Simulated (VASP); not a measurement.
Calculation: PBEsol GGA, VASP's PBE PAW potentials (set 64) (plane waves; VASP).

VASP input:

**INCAR**
```
ALGO  =  Normal
EDIFF  =  1E-6
EDIFFG  =  -0.01
ENCUT  =  520
GGA  =  PS
IBRION  =  2
ISIF  =  3
ISMEAR  =  0
LASPH  =  .TRUE.
LCHARG  =  .FALSE.
LREAL  =  .FALSE.
LWAVE  =  .FALSE.
NELM  =  100
NSW  =  60
PREC  =  Accurate
SIGMA  =  0.05
SYSTEM  =  K2O
```

File KPOINTS:
```
Automatic mesh
0
Gamma
 7 7 7
0 0 0
```

### POSCAR
```
K2O
1.0
  0.0000000000   3.1749633857   3.1749633857
  3.1749633857   0.0000000000   3.1749633857
  3.1749633857   3.1749633857   0.0000000000
K O
2 1
Cartesian
  1.5874816928   1.5874816928   1.5874816928
  4.7624450785   4.7624450785   4.7624450785
  0.0000000000   0.0000000000   0.0000000000
```

POTCAR, in this order: K_sv O (PBE.64 set). Program: vasp_std.

Task: Estimate the energy per atom (σ→0).

Result: 
The energy per atom (σ→0) is -3.554 eV/atom.

File OSZICAR:
```
...
DAV:   8    -0.106610355660E+02    0.10147E+00   -0.48562E-01   880   0.509E+00    0.542E-01
DAV:   9    -0.106581633292E+02    0.28722E-02   -0.46950E-02   808   0.144E+00    0.270E-01
DAV:  10    -0.106597494673E+02   -0.15861E-02   -0.39710E-03   760   0.388E-01    0.101E-01
DAV:  11    -0.106607105229E+02   -0.96106E-03   -0.13315E-03   728   0.211E-01    0.904E-02
DAV:  12    -0.106607503843E+02   -0.39861E-04   -0.91665E-05   952   0.813E-02    0.133E-02
DAV:  13    -0.106607608025E+02   -0.10418E-04   -0.35080E-05   744   0.377E-02    0.918E-03
DAV:  14    -0.106607610728E+02   -0.27034E-06   -0.49252E-06   648   0.165E-02
   1 F= -.10660761E+02 E0= -.10660761E+02  d E =-.106608E+02
```

The compound is K2O in the antifluorite structure. It was relaxed first. The start is the result of an earlier pass.
